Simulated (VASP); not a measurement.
VASP runs on SrSe (rock salt) share one base input (PBE GGA, plane waves, VASP's PBE PAW potentials (set 64)) and change the settings named in each case.

**POSCAR**
```
SrSe
1.0
  0.0000000000   3.1200000000   3.1200000000
  3.1200000000   0.0000000000   3.1200000000
  3.1200000000   3.1200000000   0.0000000000
Sr Se
1 1
Direct
  0.0000000000   0.0000000000   0.0000000000
  0.5000000000   0.5000000000   0.5000000000
```

KPOINTS:
```
Automatic
0
Gamma
7 7 7
0 0 0
```

**INCAR**
```
SYSTEM = SrSe
PREC = Accurate; ENCUT = 400; LREAL = .FALSE.
LASPH = .TRUE.
EDIFF = 1E-6; NELM = 100; ALGO = Normal
LMAXMIX = 4
ISMEAR = 0; SIGMA = 0.05
GGA = PE
ISIF = 2
LWAVE = .FALSE.; LCHARG = .FALSE.
```

POTCAR, in this order: Sr_sv Se (PBE.64 set). Program: vasp_std.

| change | E(σ→0) (eV/atom) | −TS (eV) |
|---|---|---|
| base run | -4.6315 | 0.0000 |
| NELECT = 15.5 | -4.9242 | -0.0022 |
| NELECT = 15.9 | -4.7044 | -0.0013 |
| NELECT = 15.98 | -4.6477 | -0.0002 |
| NELECT = 16.02 | -4.5929 | -0.0005 |
| NELECT = 16.1 | -4.4256 | -0.0010 |
| NELECT = 16.5 | -3.5194 | -0.0021 |
Charged cells carry a uniform compensating background. Their total energies depend on the arbitrary zero of the average potential, so the fall in energy on removing electrons doesn't mean that the charged crystal is more stable.

Left out are runs that ran out of time, are held back, or changed the cell or the kind of run, fixed moments of cells without a moment, rows past the twelfth, gaps on odd meshes, pressures of charged cells and columns that move by less than the noise.

The compound is SrSe in the rock salt structure. The cell was not relaxed at this level.
